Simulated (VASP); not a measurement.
OSZICAR of a VASP run on Sn (diamond):

File OSZICAR:
```
       N       E                     dE             d eps       ncg     rms          rms(c)
DAV:   1     0.204501328370E+03    0.20450E+03   -0.15069E+04  1260   0.214E+03
DAV:   2     0.124000456478E+02   -0.19210E+03   -0.18990E+03  1272   0.434E+02
DAV:   3    -0.641257182591E+01   -0.18813E+02   -0.18670E+02  1420   0.144E+02
DAV:   4    -0.700634276335E+01   -0.59377E+00   -0.59254E+00  1396   0.282E+01
DAV:   5    -0.703051852157E+01   -0.24176E-01   -0.24175E-01  1732   0.525E+00    0.280E+00
DAV:   6    -0.702643599108E+01    0.40825E-02   -0.21845E-02  1498   0.207E+00    0.169E+00
DAV:   7    -0.702939659191E+01   -0.29606E-02   -0.39926E-02  1312   0.236E+00    0.168E-01
DAV:   8    -0.703264113684E+01   -0.32445E-02   -0.65574E-03  1388   0.929E-01    0.576E-02
DAV:   9    -0.703363800092E+01   -0.99686E-03   -0.17708E-03  1292   0.241E-01    0.163E-02
DAV:  10    -0.703374546399E+01   -0.10746E-03   -0.20919E-04  1542   0.870E-02    0.883E-03
DAV:  11    -0.703376902212E+01   -0.23558E-04   -0.72716E-05  1280   0.511E-02    0.300E-03
DAV:  12    -0.703376902483E+01   -0.27071E-08   -0.12056E-06  1078   0.125E-02
   1 F= -.70337690E+01 E0= -.70336237E+01  d E =-.703377E+01
       N       E                     dE             d eps       ncg     rms          rms(c)
DAV:   1    -0.703444147399E+01   -0.67245E-03   -0.15008E-02  1386   0.209E+00    0.137E-01
DAV:   2    -0.703389686672E+01    0.54461E-03   -0.95500E-04  1584   0.528E-01    0.621E-02
DAV:   3    -0.703377280350E+01    0.12406E-03   -0.39290E-04  1628   0.323E-01    0.873E-03
DAV:   4    -0.703377230807E+01    0.49543E-06   -0.15475E-05  1462   0.509E-02    0.231E-03
DAV:   5    -0.703377294922E+01   -0.64115E-06   -0.47651E-07   630   0.972E-03
   2 F= -.70337729E+01 E0= -.70336304E+01  d E =-.392440E-05
```

**Question.** Which electronic solver shows in the log?

**Answer.** It is blocked Davidson (ALGO = Normal, or the opening steps of other solvers). The INCAR had ALGO = Normal.

**Question.** Can the final energy be trusted as converged?

**Answer.** The run converged. It stopped with EDIFF = 1E-6, NELM = 100, NSW = 60 and EDIFFG = -0.01 after 2 ionic steps (RPBE GGA, plane waves, VASP's PBE PAW potentials (set 64)).

The compound is Sn in the diamond structure, grey tin, stable below 13 °C. This run relaxes it. Symmetry was kept, so distortions that lower it aren't found. The start is the result of an earlier pass.
